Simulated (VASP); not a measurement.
Band gaps of ZnH$_{2}$O$_{2}$ (space group P-3m1) from VASP (PAW), without and with spin-orbit coupling. Semilocal levels are at their own relaxed cell, hybrids and mBJ at PBE's; 0.00 means no gap at that level.

The cell of the LDA run:

```cif
data_H2O2Zn
_chemical_formula_sum 'Zn1 H2 O2'
_space_group_name_H-M_alt 'P-3m1'
_space_group_IT_number 164
_space_group_name_Hall '-P 3 2"'
_cell_length_a 3.14186
_cell_length_b 3.14186
_cell_length_c 4.36433
_cell_angle_alpha 90.000
_cell_angle_beta 90.000
_cell_angle_gamma 120.000
loop_
_atom_site_label
_atom_site_type_symbol
_atom_site_symmetry_multiplicity
_atom_site_Wyckoff_symbol
_atom_site_fract_x
_atom_site_fract_y
_atom_site_fract_z
_atom_site_occupancy
Zn1 Zn 1 a 0.00000 0.00000 0.00000 1
H1 H 2 d 0.33333 0.66667 0.46063 1
O1 O 2 d 0.33333 0.66667 0.23500 1
```

```json
[
 {"level": "LDA", "gap without SOC (eV)": "2.53", "gap with SOC (eV)": "(withheld)", "shift (eV)": "(withheld)"}
]
```

### Question
What belongs in the gaps?

### Answer

- LDA, gap with SOC (eV): 2.53
- LDA, shift (eV): 0.00 (no change at this rounding)

Only levels that ran to the end are used. Left out are those held back, those with too coarse a band path, GW runs whose mesh misses a band edge, hybrids' fits of cells that aren't cubic and levels without matching references; a question may draw on a part of the rest.

The structure comes from a computed database's ZnH2O2 entry (P-3m1); how it stands against other phases isn't given here. It was relaxed first, which changed the volume by -9 %. Symmetry was kept, so distortions that lower it aren't found.
